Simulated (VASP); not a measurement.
# A VASP study of FeGe2 (PBEsol + U): structure first, properties next, part 10 of 13

Wanted: the relaxed cell of FeGe2 and its properties. The start is a computed cell from the Materials Project.

VASP 6.6.1, plane waves and PAW; the level of theory is named at each step.

Still holding for the runs below: The magnetic order is the lowest of the few collinear ones that converged above; longer or canted patterns were not tried. The cell is doubled for it, so bands and modes from the zone boundary of the chemical cell fold onto Γ and the labels are those of the larger cell. A U on the itinerant d states of such a compound is hard to justify; it moves the bands at the Fermi level and favours large moments.

So far. Step 10 (Density, ELF and potential (PBEsol + U)): In this run the pressure is -0.02 GPa, small enough to go on. Step 11 (Band structure (PBEsol + U)): There is no gap at this level. The relaxed cell has a = 6.058, c = 4.967 Å (conventional setting).

## (12) Total and projected DOS (PBEsol + U)

Level of this step: PBEsol, DFT+U (Fe d 5 eV), spin-polarised from an antiferromagnetic start; plane waves and PAW (Fe, Ge_d) (VASP).

A density of states needs more k-points than a total energy; ISMEAR = -5 takes tetrahedra, and LORBIT projects the states on the PAW spheres. The mesh is finer than in the run before.

The input, INCAR:

```
SYSTEM = FeGe2
PREC = Accurate
ENCUT = 410
EDIFF = 1E-06
NELM = 100
ISMEAR = -5
SIGMA = 0.05
LREAL = .FALSE.
ALGO = Normal
GGA = PS
NBANDS = 111
ISPIN = 2
MAGMOM = 2.891 -2.891 2.891 -2.891 0 0 0 0 0 0 0 0
LDAU = .TRUE.
LDAUTYPE = 2
LDAUL = 2 -1
LDAUU = 5 0
LDAUJ = 0 0
LDAUPRINT = 1
LASPH = .TRUE.
LMAXMIX = 4
LORBIT = 11
LWAVE = .FALSE.
LCHARG = .FALSE.
KPAR = 8
NEDOS = 2001
```

The input, POSCAR:

```
FeGe2
1.0
    0.0000000000      0.0000000000      4.9670137508
    0.0000000000      6.0584585696      0.0000000000
   -6.0584585696      0.0000000000      0.0000000000
Fe Ge
4 8
Direct
    0.7500000000      0.0000000000      0.0000000000
    0.2500000000      0.5000000000      0.5000000000
    0.2500000000      0.0000000000      0.0000000000
    0.7500000000      0.5000000000      0.5000000000
    0.0000000000      0.1537913001      0.3462086999
    0.5000000000      0.6537913001      0.8462086999
    0.0000000000      0.3462086999      0.8462086999
    0.5000000000      0.8462086999      0.3462086999
    0.5000000000      0.1537913001      0.6537913001
    0.0000000000      0.6537913001      0.1537913001
    0.5000000000      0.3462086999      0.1537913001
    0.0000000000      0.8462086999      0.6537913001
```

The input, KPOINTS:

```
Automatic mesh
0
Gamma
7 6 6
0 0 0
```

Potentials, in the order of the species: Fe and Ge_d (PBE family, release 64).

Command:

```
$ mpirun -np 8 vasp_std
```

What it wrote:

```text
[... set-up lines as in an earlier step ...]
 entering main loop
       N       E                     dE             d eps       ncg     rms          rms(c)
DAV:   1     0.159691982682E+04    0.15969E+04   -0.43133E+04 22102   0.314E+03
DAV:   2     0.308991044639E+03   -0.12879E+04   -0.11686E+04 17760   0.821E+02
DAV:   3    -0.288154112449E+02   -0.33781E+03   -0.31314E+03 17760   0.220E+02
DAV:   4    -0.628519312297E+02   -0.34037E+02   -0.32923E+02 19761   0.786E+01
DAV:   5    -0.639023505813E+02   -0.10504E+01   -0.10450E+01 19968   0.171E+01    0.274E+01
DAV:   6    -0.716220218256E+02   -0.77197E+01   -0.37387E+01 20600   0.620E+01    0.450E+01
DAV:   7    -0.598142852006E+02    0.11808E+02   -0.20773E+01 19999   0.458E+01    0.866E+00
DAV:   8    -0.603428389081E+02   -0.52855E+00   -0.21029E+00 22760   0.666E+00    0.535E+00
DAV:   9    -0.605097390349E+02   -0.16690E+00   -0.39015E-01 22903   0.449E+00    0.211E+00
DAV:  10    -0.606092933579E+02   -0.99554E-01   -0.15627E-01 22088   0.186E+00    0.117E+00
DAV:  11    -0.606910016589E+02   -0.81708E-01   -0.69606E-02 22399   0.121E+00    0.692E-01
DAV:  12    -0.607348186191E+02   -0.43817E-01   -0.34408E-02 22107   0.649E-01    0.456E-01
DAV:  13    -0.607474749076E+02   -0.12656E-01   -0.18100E-02 21318   0.523E-01    0.239E-01
DAV:  14    -0.607502172213E+02   -0.27423E-02   -0.68079E-03 22104   0.278E-01    0.129E-01
DAV:  15    -0.607504243676E+02   -0.20715E-03   -0.92613E-04 20796   0.118E-01    0.740E-02
DAV:  16    -0.607504939504E+02   -0.69583E-04   -0.10489E-04 18528   0.422E-02    0.361E-02
DAV:  17    -0.607504905997E+02    0.33507E-05   -0.35689E-05 16529   0.222E-02    0.172E-02
DAV:  18    -0.607504823791E+02    0.82206E-05   -0.39126E-06 15288   0.970E-03    0.917E-03
DAV:  19    -0.607504792963E+02    0.30828E-05   -0.54577E-07 11481   0.369E-03    0.249E-03
DAV:  20    -0.607504768591E+02    0.24372E-05   -0.29045E-07 10748   0.236E-03    0.115E-03
DAV:  21    -0.607504758992E+02    0.95993E-06   -0.10697E-07 10350   0.126E-03
   1 F= -.60750476E+02 E0= -.60750476E+02  d E =0.000000E+00  mag=     0.0000
 -----------------------------------------------------------------------------
|                                                                             |
|           W    W    AA    RRRRR   N    N  II  N    N   GGGG   !!!           |
|           W    W   A  A   R    R  NN   N  II  NN   N  G    G  !!!           |
|           W    W  A    A  R    R  N N  N  II  N N  N  G       !!!           |
|           W WW W  AAAAAA  RRRRR   N  N N  II  N  N N  G  GGG   !            |
|           WW  WW  A    A  R   R   N   NN  II  N   NN  G    G                |
|           W    W  A    A  R    R  N    N  II  N    N   GGGG   !!!           |
|                                                                             |
|     Tetrahedron method does not include variations of the Fermi             |
|     occupations, so forces and stress will be inaccurate. We suggest        |
|     using a different smearing scheme ISMEAR = 1 or 2 for metals in         |
|     relaxations.                                                            |
|                                                                             |
 -----------------------------------------------------------------------------
```

Elapsed: 2.7 min, on 8 MPI ranks of Intel Xeon 6975P-C (Granite Rapids), shared host; peak memory 6.5 GiB.

From OUTCAR (step 12):

```text
   k-points           NKPTS =     40   k-points in BZ     NKDIM =     40   number of bands    NBANDS=    111

   NELECT =     144.0000    total number of electrons

atom =   1  type =  1  l = 2

 onsite density matrix

spin component  1

  0.9222 -0.0000 -0.0000  0.0000 -0.0000
 -0.0000  0.9312 -0.0000 -0.0000  0.0000
 -0.0000 -0.0000  0.9266 -0.0000  0.0000
  0.0000 -0.0000 -0.0000  0.9312 -0.0000
 -0.0000  0.0000  0.0000 -0.0000  0.9072

spin component  2

  0.1500 -0.0000  0.0000 -0.0000  0.0000
 -0.0000  0.1502  0.0000  0.0000 -0.0000
  0.0000  0.0000  0.6035  0.0000 -0.0000
 -0.0000  0.0000  0.0000  0.1502  0.0000
  0.0000 -0.0000 -0.0000  0.0000  0.7113

 occupancies and eigenvectors

  o =  0.1500  v =  0.0000  0.0000  0.0000  0.0000  0.0000  1.0000  0.0000  0.0000  0.0000  0.0000      0.0000  0.0000  0.0000  0.0000  0.0000  0.0000  0.0000  0.0000  0.0000  0.0000
  o =  0.1502  v =  0.0000  0.0000  0.0000  0.0000  0.0000  0.0000  0.0004  0.0000 -1.0000  0.0000      0.0000  0.0000  0.0000  0.0000  0.0000  0.0000  0.0000  0.0000  0.0000  0.0000
  o =  0.1502  v =  0.0000  0.0000  0.0000  0.0000  0.0000  0.0000  1.0000 -0.0000  0.0004 -0.0000      0.0000  0.0000  0.0000  0.0000  0.0000  0.0000  0.0000  0.0000  0.0000  0.0000
  o =  0.6035  v =  0.0000  0.0000  0.0000  0.0000  0.0000  0.0000 -0.0000 -1.0000 -0.0000  0.0000      0.0000  0.0000  0.0000  0.0000  0.0000  0.0000  0.0000  0.0000  0.0000  0.0000
  o =  0.7113  v =  0.0000  0.0000  0.0000  0.0000  0.0000  0.0000 -0.0000  0.0000  0.0000  1.0000      0.0000  0.0000  0.0000  0.0000  0.0000  0.0000  0.0000  0.0000  0.0000  0.0000
  o =  0.9072  v =  0.0000 -0.0000 -0.0000 -0.0000  1.0000  0.0000  0.0000  0.0000  0.0000  0.0000      0.0000  0.0000  0.0000  0.0000  0.0000  0.0000  0.0000  0.0000  0.0000  0.0000
  o =  0.9222  v =  1.0000  0.0000  0.0000  0.0000  0.0000  0.0000  0.0000  0.0000  0.0000  0.0000      0.0000  0.0000  0.0000  0.0000  0.0000  0.0000  0.0000  0.0000  0.0000  0.0000
  o =  0.9266  v =  0.0000 -0.0000 -1.0000  0.0000 -0.0000  0.0000  0.0000  0.0000  0.0000  0.0000      0.0000  0.0000  0.0000  0.0000  0.0000  0.0000  0.0000  0.0000  0.0000  0.0000
  o =  0.9312  v =  0.0000  1.0000 -0.0000 -0.0043  0.0000  0.0000  0.0000  0.0000  0.0000  0.0000      0.0000  0.0000  0.0000  0.0000  0.0000  0.0000  0.0000  0.0000  0.0000  0.0000
  o =  0.9312  v =  0.0000  0.0043  0.0000  1.0000  0.0000  0.0000  0.0000  0.0000  0.0000  0.0000      0.0000  0.0000  0.0000  0.0000  0.0000  0.0000  0.0000  0.0000  0.0000  0.0000

atom =   2  type =  1  l = 2

 onsite density matrix

spin component  1

  0.1500  0.0000  0.0000 -0.0000 -0.0000
  0.0000  0.1502  0.0000  0.0000  0.0000
  0.0000  0.0000  0.6035  0.0000 -0.0000
 -0.0000  0.0000  0.0000  0.1502  0.0000
 -0.0000  0.0000 -0.0000  0.0000  0.7113

spin component  2

  0.9222 -0.0000 -0.0000  0.0000  0.0000
 -0.0000  0.9312 -0.0000 -0.0000 -0.0000
 -0.0000 -0.0000  0.9266 -0.0000 -0.0000
  0.0000 -0.0000 -0.0000  0.9312 -0.0000
  0.0000 -0.0000 -0.0000 -0.0000  0.9072

 occupancies and eigenvectors

  o =  0.1500  v =  1.0000  0.0000  0.0000  0.0000  0.0000  0.0000  0.0000  0.0000  0.0000  0.0000      0.0000  0.0000  0.0000  0.0000  0.0000  0.0000  0.0000  0.0000  0.0000  0.0000
  o =  0.1502  v =  0.0000 -0.0458  0.0000 -0.9990 -0.0000  0.0000  0.0000  0.0000  0.0000  0.0000      0.0000  0.0000  0.0000  0.0000  0.0000  0.0000  0.0000  0.0000  0.0000  0.0000
  o =  0.1502  v =  0.0000  0.9990 -0.0000 -0.0458 -0.0000  0.0000  0.0000  0.0000  0.0000  0.0000      0.0000  0.0000  0.0000  0.0000  0.0000  0.0000  0.0000  0.0000  0.0000  0.0000
  o =  0.6035  v =  0.0000 -0.0000 -1.0000 -0.0000 -0.0000  0.0000  0.0000  0.0000  0.0000  0.0000      0.0000  0.0000  0.0000  0.0000  0.0000  0.0000  0.0000  0.0000  0.0000  0.0000
  o =  0.7113  v =  0.0000 -0.0000  0.0000  0.0000 -1.0000  0.0000  0.0000  0.0000  0.0000  0.0000      0.0000  0.0000  0.0000  0.0000  0.0000  0.0000  0.0000  0.0000  0.0000  0.0000
[...]
o =  0.6035  v =  0.0000 -0.0000 -1.0000 -0.0000  0.0000  0.0000  0.0000  0.0000  0.0000  0.0000      0.0000  0.0000  0.0000  0.0000  0.0000  0.0000  0.0000  0.0000  0.0000  0.0000
  o =  0.7113  v =  0.0000  0.0000 -0.0000 -0.0000 -1.0000  0.0000  0.0000  0.0000  0.0000  0.0000      0.0000  0.0000  0.0000  0.0000  0.0000  0.0000  0.0000  0.0000  0.0000  0.0000
  o =  0.9072  v =  0.0000  0.0000  0.0000  0.0000  0.0000  0.0000  0.0000 -0.0000 -0.0000 -1.0000      0.0000  0.0000  0.0000  0.0000  0.0000  0.0000  0.0000  0.0000  0.0000  0.0000
  o =  0.9222  v =  0.0000  0.0000  0.0000  0.0000  0.0000  1.0000  0.0000  0.0000  0.0000  0.0000      0.0000  0.0000  0.0000  0.0000  0.0000  0.0000  0.0000  0.0000  0.0000  0.0000
  o =  0.9266  v =  0.0000  0.0000  0.0000  0.0000  0.0000  0.0000  0.0000 -1.0000  0.0000  0.0000      0.0000  0.0000  0.0000  0.0000  0.0000  0.0000  0.0000  0.0000  0.0000  0.0000
  o =  0.9312  v =  0.0000  0.0000  0.0000  0.0000  0.0000  0.0000 -0.5596  0.0000  0.8288 -0.0000      0.0000  0.0000  0.0000  0.0000  0.0000  0.0000  0.0000  0.0000  0.0000  0.0000
  o =  0.9312  v =  0.0000  0.0000  0.0000  0.0000  0.0000  0.0000 -0.8288 -0.0000 -0.5596 -0.0000      0.0000  0.0000  0.0000  0.0000  0.0000  0.0000  0.0000  0.0000  0.0000  0.0000

 E-fermi :   7.3458

 spin component 1
 k-point     1 :       0.0000    0.0000    0.0000
  band No.  band energies     occupation
    ...
     68       5.4212      1.00000
     69       5.4265      1.00000
     70       5.6122      1.00000
     71       7.1645      1.00000
     72       7.3949      0.73398
     73       7.5274     -0.00873
     74       7.6978      0.00000
     75       7.6978      0.00000
     76       7.7476      0.00000
     77       8.3594      0.00000
    ...

 k-point     2 :       0.1429    0.0000    0.0000
  band No.  band energies     occupation
    ...
     68       5.6261      1.00000
     69       5.6382      1.00000
     70       5.6383      1.00000
     71       6.1728      1.00000
     72       7.5605      0.64284
     73       7.5605     -0.00004
     74       7.6949      0.00000
     75       7.7579      0.00000
     76       7.9383      0.00000
     77       8.5831      0.00000
    ...

  Total       -0.3868868     -0.3868868     -0.6345595      0.0000000     -0.0000000      0.0000000
  in kB       -3.3999686     -3.3999686     -5.5765199      0.0000000     -0.0000000      0.0000000
  external PRESSURE =      -4.1254857 kB  Pullay stress =       0.0000000 kB

 POSITION                                       TOTAL-FORCE (eV/Angst)
 -----------------------------------------------------------------------------------
      0.00000      0.00000      3.72526        -0.000000     -0.000000      0.000000
     -3.02923      3.02923      1.24175        -0.000000     -0.000000     -0.000000
      0.00000      0.00000      1.24175        -0.000000     -0.000000     -0.000000
     -3.02923      3.02923      3.72526        -0.000000     -0.000000      0.000000
     -2.09749      0.93174      0.00000        -0.018157     -0.018157      0.000000
     -5.12672      3.96097      2.48351        -0.018157     -0.018157      0.000000
     -5.12672      2.09749      0.00000        -0.018157      0.018157     -0.000000
     -2.09749      5.12672      2.48351        -0.018157      0.018157      0.000000
     -3.96097      0.93174      2.48351         0.018157     -0.018157      0.000000
     -0.93174      3.96097      0.00000         0.018157     -0.018157     -0.000000
     -0.93174      2.09749      2.48351         0.018157      0.018157      0.000000
     -3.96097      5.12672      0.00000         0.018157      0.018157     -0.000000
 -----------------------------------------------------------------------------------
    total drift:                                0.000000     -0.000000      0.000000

  FREE ENERGIE OF THE ION-ELECTRON SYSTEM (eV)
  ---------------------------------------------------
  free  energy   TOTEN  =       -60.7504758992 eV

  energy  without entropy=      -60.7504758992  energy(sigma->0) =      -60.75047590

 magnetization (x)
# of ion       s       p       d       tot
------------------------------------------
    1        0.012   0.010   2.850   2.872
    2       -0.012  -0.010  -2.850  -2.872
    3        0.012   0.010   2.850   2.872
    4       -0.012  -0.010  -2.850  -2.872
    5        0.000   0.000   0.000   0.000
    6        0.000   0.000   0.000   0.000
    7        0.000   0.000   0.000   0.000
    8        0.000   0.000   0.000   0.000
    9        0.000   0.000   0.000   0.000
   10        0.000   0.000   0.000   0.000
   11        0.000   0.000   0.000   0.000
   12        0.000   0.000   0.000   0.000
--------------------------------------------------
tot         -0.000   0.000   0.000  -0.000

[... 7 parts as in an earlier step ...]

[... 9 further parts left out ...]
```

With tetrahedra the forces and stress of a metal are not exact derivatives of the energy.

Numbers from this step:

| Item | Value |
| --- | --- |
| SCF cycles | 21 |
| irreducible k-points | 40 |
| free energy (TOTEN) | -60.7505 eV |
| Fermi energy | 7.346 eV |
| pressure | -0.4125 GPa |
| DOS at the Fermi level | 4.146 states/eV/cell |

The density of states has structure finer than the step of the table below, so its rows give means over 0.5 eV, whole bins alone (the curve runs from -12.0 to 2.02 eV). Peaks (eV: height): total -5.33: 13.2, -4.36: 16.3, -4.19: 16.3, -1.48: 12.0; Fe d -5.33: 8.19, -4.36: 12.2, -4.19: 11.8, -1.48: 6.51; Ge p -2.09: 2.07, -1.91: 2.05, -1.65: 2.00, 1.76: 1.98; Ge s -10.93: 1.13, -9.79: 1.62, -8.65: 2.04, -7.69: 2.86; Fe p -4.54: 0.377, -2.61: 0.449, -2.09: 0.487, -1.83: 0.503.

States under -12.0 eV and over 2.0 eV are left out; both spin channels agree and are summed. Table of density of states by energy, zero at the Fermi level; means over each step; values in states/eV/cell:

| energy (eV) | total | Fe d | Ge p | Ge s | Fe p | Fe s |
| --- | --- | --- | --- | --- | --- | --- |
| -11.5 | 1.99 | 0.0105 | 0.0761 | 0.972 | 0.0494 | 0.0765 |
| -11.0 | 2.09 | 0.0204 | 0.102 | 1.01 | 0.0541 | 0.0725 |
| -10.5 | 1.33 | 0.0248 | 0.0784 | 0.627 | 0.0329 | 0.0466 |
| -10.0 | 2.72 | 0.0654 | 0.174 | 1.23 | 0.0684 | 0.140 |
| -9.5 | 2.79 | 0.0843 | 0.176 | 1.29 | 0.0915 | 0.112 |
| -9.0 | 3.23 | 0.159 | 0.204 | 1.50 | 0.107 | 0.110 |
| -8.5 | 3.88 | 0.302 | 0.223 | 1.84 | 0.120 | 0.102 |
| -8.0 | 5.00 | 0.655 | 0.200 | 2.44 | 0.127 | 0.0902 |
| -7.5 | 4.03 | 0.740 | 0.152 | 1.86 | 0.0959 | 0.0823 |
| -7.0 | 1.60 | 0.386 | 0.0537 | 0.700 | 0.0417 | 0.0257 |
| -6.5 | 0.868 | 0.326 | 0.0959 | 0.130 | 0.0179 | 0.0865 |
| -6.0 | 5.88 | 3.10 | 0.802 | 0.224 | 0.0911 | 0.303 |
| -5.5 | 8.93 | 5.42 | 0.978 | 0.387 | 0.149 | 0.273 |
| -5.0 | 11.0 | 7.36 | 0.963 | 0.455 | 0.201 | 0.228 |
| -4.5 | 13.6 | 9.65 | 1.12 | 0.369 | 0.252 | 0.200 |
| -4.0 | 8.03 | 4.45 | 1.07 | 0.375 | 0.212 | 0.227 |
| -3.5 | 4.94 | 1.67 | 1.04 | 0.304 | 0.216 | 0.203 |
| -3.0 | 5.38 | 1.74 | 1.21 | 0.311 | 0.259 | 0.154 |
| -2.5 | 6.13 | 1.95 | 1.42 | 0.327 | 0.348 | 0.153 |
| -2.0 | 8.92 | 3.67 | 1.88 | 0.279 | 0.446 | 0.114 |
| -1.5 | 10.2 | 5.14 | 1.80 | 0.265 | 0.374 | 0.101 |
| -1.0 | 5.87 | 1.97 | 1.47 | 0.255 | 0.269 | 0.0671 |
| -0.5 | 4.71 | 1.34 | 1.30 | 0.231 | 0.229 | 0.0533 |
| 0.0 | 3.95 | 1.23 | 0.991 | 0.331 | 0.153 | 0.0556 |
| 0.5 | 4.61 | 1.79 | 0.997 | 0.358 | 0.143 | 0.0796 |
| 1.0 | 5.63 | 2.18 | 1.25 | 0.433 | 0.157 | 0.0914 |
| 1.5 | 7.51 | 3.05 | 1.71 | 0.509 | 0.176 | 0.101 |

The finer mesh and the other smearing move the Fermi level by -0.02 eV from the 5×4×4 run, a small shift, which tests the Fermi level alone. Of the states within 0.3 eV of the Fermi level, the largest shares in the PAW spheres are Fe d 32 %, Ge p 25 % and Ge s 8 %. The rest lies in smaller channels or between the spheres.

(Continued in part 11 of 13.)

[Lines on the potential files, build, host, timing and source positions are cut from VASP's logs without a mark.]

[Logs are printed without paths, hosts, clocks, repeated set-up lines and the standing remarks that a program may print on its own settings, such as how far it seeks lower states.]

[Hosts, paths, dates, database ids (printed as entryN), source tags and the programs' standing remarks are cut or masked in the printed files.]

[A measured line is paired with the nearest computed mode of its activity, which favours agreement.]

[In band tables of VASP the shares of atoms and orbitals are scaled to a sum of 1 inside the atoms' spheres.]
